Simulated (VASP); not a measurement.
Method: PBE GGA, VASP's PBE PAW potentials (set 64) (plane waves; VASP 6.6.1).

A VASP calculation is set up with these files.

### INCAR
```
! general
SYSTEM =Nb16
PREC   =Normal
ENCUT  =400
LREAL  =F
LASPH  =T

! electronic loop
EDIFF  =1E-6
NELM   =100
NELMIN =4
ALGO   =Normal
LMAXMIX=4

! smearing
ISMEAR =1
SIGMA  =0.1

! functional
GGA    =PE

! output
LWAVE  =F
LCHARG =F
LORBIT =11
LVHAR  =T

! other
LDIPOL =T
IDIPOL =3
DIPOL  =0.5 0.5 0.5
```

KPOINTS:
```
kpoints
0
gamma
5 6 1
0 0 0
```

### POSCAR
```
Nb16
1
    6.6172211722     0.0000000000     0.0000000000
    3.3086105861     4.6790822083     0.0000000000
    0.0000000000     0.0000000000    21.0551525704
Nb
16
Direct
  0.7500000000   0.5000000000   0.3381991614
  0.2500000000   0.5000000000   0.3381991614
  0.7500000000   0.0000000000   0.3381991614
  0.2500000000   0.0000000000   0.3381991614
  0.0000000000   0.0000000000   0.4440167255
  0.5000000000   0.0000000000   0.4440167255
  0.0000000000   0.5000000000   0.4440167255
  0.5000000000   0.5000000000   0.4440167255
  0.7500000000   0.5000000000   0.5559832745
  0.2500000000   0.5000000000   0.5559832745
  0.7500000000   0.0000000000   0.5559832745
  0.2500000000   0.0000000000   0.5559832745
  0.0000000000   0.0000000000   0.6618008386
  0.5000000000   0.0000000000   0.6618008386
  0.0000000000   0.5000000000   0.6618008386
  0.5000000000   0.5000000000   0.6618008386
```

POTCAR, in this order: Nb_sv (PBE.64 set). Program: vasp_std. Read from the step before: WAVECAR.

What VASP printed:

**OUTCAR**
```
 ion  position               nearest neighbor table
   1  0.750  0.500  0.338-   7 2.78   8 2.78   3 2.87   3 2.87   4 2.87   4 2.87
   2  0.250  0.500  0.338-   7 2.78   8 2.78   4 2.87   3 2.87   4 2.87   3 2.87
   3  0.750  0.000  0.338-   5 2.78   6 2.78   1 2.87   1 2.87   2 2.87   2 2.87
   4  0.250  0.000  0.338-   5 2.78   6 2.78   2 2.87   1 2.87   2 2.87   1 2.87
   5  0.000  0.000  0.444-   3 2.78   4 2.78   7 2.87   7 2.87   8 2.87   8 2.87  12 2.88  11 2.88
  LATTYP: Found a base centered orthorhombic cell.
 ALAT       =     6.6172211722
 B/A-ratio  =     1.4142136364
 C/A-ratio  =     3.1818722727
 Subroutine PRICEL returns following result:
  LATTYP: Found a base centered orthorhombic cell.
 ALAT       =     3.3086105861
 B/A-ratio  =     1.4142136364
 C/A-ratio  =     6.3637445455
 Subroutine GETGRP returns: Found  8 space group operations
The static configuration has the point symmetry C_2v.
 The point group associated with its full space group is D_2h.
The dynamic configuration has the point symmetry C_2v.
 Subroutine INISYM returns: Found  8 space group operations
 Subroutine IBZKPT returns following result:
 Found     16 irreducible k-points:

 Following reciprocal coordinates:
            Coordinates               Weight
...
```

OSZICAR:
```
       N       E                     dE             d eps       ncg     rms          rms(c)
DAV:   1    -0.155451296528E+03   -0.15545E+03   -0.22882E-04  5888   0.510E-02    0.324E-02
DAV:   2    -0.155451640982E+03   -0.34445E-03   -0.18437E-03  6024   0.188E-01    0.896E-02
DAV:   3    -0.155451214983E+03    0.42600E-03   -0.93547E-04  5652   0.144E-01    0.500E-03
DAV:   4    -0.155451225069E+03   -0.10086E-04   -0.92000E-05  5344   0.177E-02    0.644E-03
DAV:   5    -0.155451224850E+03    0.21833E-06   -0.49171E-06  4032   0.811E-03
   1 F= -.15545122E+03 E0= -.15545327E+03  d E =0.614715E-02
```

**OUTCAR**
```
------------------------ aborting loop because EDIFF is reached ----------------------------------------
  FORCE on cell =-STRESS in cart. coord.  units (eV):
  Direction    XX          YY          ZZ          XY          YZ          ZX
  --------------------------------------------------------------------------------------
  Total       -8.6053029    -12.7886410     -2.0220630      0.0000000      0.0000000      0.0000000
  in kB      -21.1486197    -31.4297016     -4.9694755      0.0000000      0.0000000      0.0000000
  external PRESSURE =     -19.1825989 kB  Pullay stress =       0.0000000 kB
  volume of cell :      651.92
      direct lattice vectors                 reciprocal lattice vectors
     6.617221172  0.000000000  0.000000000     0.151120837 -0.106858563  0.000000000
     3.308610586  4.679082208  0.000000000     0.000000000  0.213717126  0.000000000
     0.000000000  0.000000000 21.055152570     0.000000000  0.000000000  0.047494313
 POSITION                                       TOTAL-FORCE (eV/Angst)
 -----------------------------------------------------------------------------------
      6.61722      2.33954      7.12083        -0.000000      0.000000      0.026103
      3.30861      2.33954      7.12083        -0.000000     -0.000000      0.026103
      4.96292      0.00000      7.12083         0.000000      0.000000      0.026103
      1.65431      0.00000      7.12083         0.000000      0.000000      0.026103
      0.00000      0.00000      9.34884         0.000000     -0.000000     -0.027545
      3.30861      0.00000      9.34884         0.000000     -0.000000     -0.027545
      1.65431      2.33954      9.34884        -0.000000     -0.000000     -0.027545
      4.96292      2.33954      9.34884         0.000000     -0.000000     -0.027545
      6.61722      2.33954     11.70631         0.000000      0.000000      0.027545
      3.30861      2.33954     11.70631        -0.000000     -0.000000      0.027545
      4.96292      0.00000     11.70631        -0.000000      0.000000      0.027545
      1.65431      0.00000     11.70631        -0.000000      0.000000      0.027545
      0.00000      0.00000     13.93432         0.000000     -0.000000     -0.026103
      3.30861      0.00000     13.93432        -0.000000     -0.000000     -0.026103
      1.65431      2.33954     13.93432         0.000000     -0.000000     -0.026103
      4.96292      2.33954     13.93432         0.000000     -0.000000     -0.026103
 -----------------------------------------------------------------------------------
    total drift:                                0.000000      0.000000     -0.000000
  FREE ENERGIE OF THE ION-ELECTRON SYSTEM (eV)
  ---------------------------------------------------
  free  energy   TOTEN  =      -155.4512248504 eV

  energy  without entropy=     -155.4573719968  energy(sigma->0) =     -155.45327390

 total charge

# of ion       s       p       d       tot
------------------------------------------
    1        2.219   5.951   2.562  10.732
    2        2.219   5.951   2.562  10.732
    3        2.219   5.951   2.562  10.732
    4        2.219   5.951   2.562  10.732
    5        2.221   6.008   2.509  10.739
    6        2.221   6.008   2.509  10.739
    7        2.221   6.008   2.509  10.739
    8        2.221   6.008   2.509  10.739
    9        2.221   6.008   2.509  10.739
   10        2.221   6.008   2.509  10.739
   11        2.221   6.008   2.509  10.739
   12        2.221   6.008   2.509  10.739
   13        2.219   5.951   2.562  10.732
   14        2.219   5.951   2.562  10.732
   15        2.219   5.951   2.562  10.732
   16        2.219   5.951   2.562  10.732
--------------------------------------------------
tot         35.526  95.672  40.568 171.766
```
(Selected blocks of OUTCAR.)

OUTCAR:
```
 val. band max:        2.6234442065   @ k =  -0.2000   0.1667   0.0000

 cond. band min:       2.6325515741   @ k =   0.4000   0.0000   0.0000


 Fermi energy:         2.6312163349

 k-point     1 :       0.0000    0.0000    0.0000
  band No.  band energies     occupation
      1     -51.9520      2.00000
      2     -51.9438      2.00000
      3     -51.8032      2.00000
      4     -51.8032      2.00000
      5     -51.8032      2.00000
      6     -51.8032      2.00000
      7     -51.7339      2.00000
      8     -51.7307      2.00000
      9     -51.6775      2.00000
     10     -51.5722      2.00000
     11     -51.5286      2.00000
     12     -51.5286      2.00000
     13     -51.5286      2.00000
     14     -51.5286      2.00000
     15     -51.4698      2.00000
     16     -51.3939      2.00000
     17     -28.5404      2.00000
     18     -28.5353      2.00000
     19     -28.5353      2.00000
     20     -28.5353      2.00000
     21     -28.5353      2.00000
     22     -28.5056      2.00000
     23     -28.4920      2.00000
     24     -28.3758      2.00000
     25     -28.3758      2.00000
     26     -28.3758      2.00000
     27     -28.3758      2.00000
     28     -28.2809      2.00000
     29     -28.2295      2.00000
     30     -28.1122      2.00000
     31     -28.1118      2.00000
     32     -28.0680      2.00000
     33     -28.0642      2.00000
     34     -27.9952      2.00000
     35     -27.8164      2.00000
     36     -27.8164      2.00000
     37     -27.8164      2.00000
     38     -27.8164      2.00000
     39     -27.7381      2.00000
     40     -27.6824      2.00000
     41     -27.6310      2.00000
     42     -27.6229      2.00000
     43     -27.6229      2.00000
     44     -27.6229      2.00000
     45     -27.6229      2.00000
     46     -27.5987      2.00000
     47     -27.5497      2.00000
     48     -27.5459      2.00000
     49     -27.3775      2.00000
     50     -27.3775      2.00000
     51     -27.3775      2.00000
...
```

The cell is a thin slab with vacuum, built from Nb (bcc): (110) face.
